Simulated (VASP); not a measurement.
The cell holds one HfO$_{2}$ (fluorite) (110) slab, with vacuum along c, ions free to move until forces fall under 0.03 eV/Å, no reconstruction beyond this cell, dipole correction on. Ionisation potential and electron affinity count from the cell's own band edges, surface states included.

Data:

```xyz
18
Lattice="3.5503 0.0000 0.0000 0.0000 5.0209 0.0000 0.0000 0.0000 25.4767" Properties=species:S:1:pos:R:3 pbc="T T T"
Hf     0.0000     0.0000     8.5353
Hf     1.7752     2.5105     9.8612
Hf     0.0000     0.0000    11.9783
Hf     1.7752     2.5105    13.4984
Hf     0.0000     0.0000    15.6155
Hf     1.7752     2.5105    16.9414
O      1.7752     1.2054     8.2582
O      0.0000     1.2721    10.0793
O      0.0000     3.7489    10.0793
O      1.7752     3.8156     8.2582
O      1.7752     1.2461    11.8383
O      3.5503     1.2644    13.6383
O      0.0000     3.7566    13.6383
O      1.7752     3.7749    11.8383
O      1.7752     1.2384    15.3974
O      0.0000     1.3051    17.2185
O      0.0000     3.7159    17.2185
O      1.7752     3.7825    15.3974
```

Computed with PBEsol GGA, VASP's PBE PAW potentials (set 64) (plane waves; VASP). Run with 450 eV cut-off, 6×4×1 Γ-centred mesh, Gaussian smearing of 0.050 eV, potentials Hf_pv O.

Slab and bulk use different k-meshes, so the surface energy is good to a few per cent at best. The Hf layers have shifted unevenly right through the slab, so its middle is no longer fluorite, and the surface energy against bulk fluorite includes the energy gained by this distortion.

Task: Predict its surface energy, ionisation potential, electron affinity.

Result: 
| Quantity | Result |
|---|---|
| surface energy | 1.51 J/m² |
| ionisation potential | 5.01 eV |
| electron affinity | 1.80 eV |

The cell is a thin slab with vacuum, built from HfO2 (fluorite, the high-temperature cubic form, which is unstable at 0 K; the monoclinic form is the stable one): (110) face.
